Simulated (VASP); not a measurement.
Method: PBE GGA, VASP's PBE PAW potentials (set 64) (plane waves; VASP 6.6.1).

Input for VASP

### INCAR
```
ALGO = Normal
EDIFF = 1E-6
ENCUT = 400
GGA = PE
ISIF = 2
ISMEAR = 0
LASPH = .TRUE.
LCHARG = .FALSE.
LMAXMIX = 4
LREAL = .FALSE.
LWAVE = .FALSE.
NELM = 100
PREC = Accurate
SIGMA = 0.05
SYSTEM = InSb
```

**POSCAR**
```
InSb
3.3213990
  0.0000000000   1.0000000000   0.9782540429
  0.9712503677   0.0000000000   0.9782540429
  0.9712503677   1.0000000000   0.0000000000
In Sb
1 1
Cartesian
  0.0000000000   0.0000000000   0.0000000000
  0.4919693912   0.5000000000   0.4891270215
```

**KPOINTS**
```
Automatic mesh
0
gamma
  6 6 6
0 0 0
```

POTCAR, in this order: In_d Sb (PBE.64 set). Program: vasp_std.

The run wrote:

File OUTCAR:
```
 ion  position               nearest neighbor table
   1  0.000  0.000  0.000-   2 2.82   2 2.82   2 2.84   2 2.84
   2  0.247  0.253  0.253-   1 2.82   1 2.82   1 2.84   1 2.84
  LATTYP: Found a face centered orthorhombic cell.
 ALAT       =     6.4518200000
 B/A-ratio  =     1.0072109885
 C/A-ratio  =     1.0296006398
 Subroutine PRICEL returns:
 Original cell was already a primitive cell.
 Subroutine GETGRP returns: Found  2 space group operations
The static configuration has the point symmetry C_2 .
The dynamic configuration has the point symmetry C_2 .
 Subroutine INISYM returns: Found  2 space group operations
 Subroutine IBZKPT returns following result:
 Found     68 irreducible k-points:

 Following reciprocal coordinates:
            Coordinates               Weight
  0.000000  0.000000  0.000000      1.000000
  0.166667  0.000000  0.000000      4.000000
  0.000000  0.166667  0.000000      4.000000
  0.333333 -0.000000  0.000000      4.000000
 -0.000000  0.333333  0.000000      4.000000
  0.500000  0.000000  0.000000      2.000000
  0.000000  0.500000  0.000000      2.000000
...
```

File OSZICAR:
```
       N       E                     dE             d eps       ncg     rms          rms(c)
DAV:   1     0.103093397091E+03    0.10309E+03   -0.70390E+03  1773   0.113E+03
DAV:   2    -0.870548507014E-01   -0.10318E+03   -0.10110E+03  1853   0.285E+02
DAV:   3    -0.683073539566E+01   -0.67437E+01   -0.67089E+01  2288   0.828E+01
DAV:   4    -0.700704138514E+01   -0.17631E+00   -0.17622E+00  2107   0.159E+01
DAV:   5    -0.701549702664E+01   -0.84556E-02   -0.84554E-02  2568   0.279E+00    0.403E+00
DAV:   6    -0.691827557198E+01    0.97221E-01   -0.18106E-01  2309   0.720E+00    0.235E+00
DAV:   7    -0.690536109352E+01    0.12914E-01   -0.77502E-02  2318   0.295E+00    0.636E-01
DAV:   8    -0.690644494900E+01   -0.10839E-02   -0.82395E-03  2282   0.124E+00    0.261E-01
DAV:   9    -0.690708406398E+01   -0.63911E-03   -0.92094E-04  1973   0.311E-01    0.783E-02
DAV:  10    -0.690716621732E+01   -0.82153E-04   -0.64262E-05  2237   0.582E-02    0.330E-02
DAV:  11    -0.690721159199E+01   -0.45375E-04   -0.78391E-05  1848   0.622E-02    0.193E-02
DAV:  12    -0.690721249090E+01   -0.89891E-06   -0.98346E-07  1670   0.790E-03
   1 F= -.69072125E+01 E0= -.69070860E+01  d E =-.252911E-03
```

### OUTCAR
```
------------------------ aborting loop because EDIFF is reached ----------------------------------------
  FORCE on cell =-STRESS in cart. coord.  units (eV):
  Direction    XX          YY          ZZ          XY          YZ          ZX
  --------------------------------------------------------------------------------------
  Total        0.9915077      0.6718903      0.9304409      0.0000000     -0.1622998      0.0000000
  in kB       22.8155367     15.4608354     21.4103302      0.0000000     -3.7346730      0.0000000
  external PRESSURE =      19.8955675 kB  Pullay stress =       0.0000000 kB
  volume of cell :       69.63
      direct lattice vectors                 reciprocal lattice vectors
     0.000000000  3.321399000  3.249172000    -0.154995025  0.150538975  0.153885359
     3.225910000  0.000000000  3.249172000     0.154995025 -0.150538975  0.153885359
     3.225910000  3.321399000  0.000000000     0.154995025  0.150538975 -0.153885359
  FREE ENERGIE OF THE ION-ELECTRON SYSTEM (eV)
  ---------------------------------------------------
  free  energy   TOTEN  =        -6.9072124909 eV

  energy  without entropy=       -6.9069595796  energy(sigma->0) =       -6.90708604
```
(Selected blocks of OUTCAR.)

The compound is InSb in the zinc blende structure. The cell was not relaxed at this level, atoms are displaced from their ideal sites.
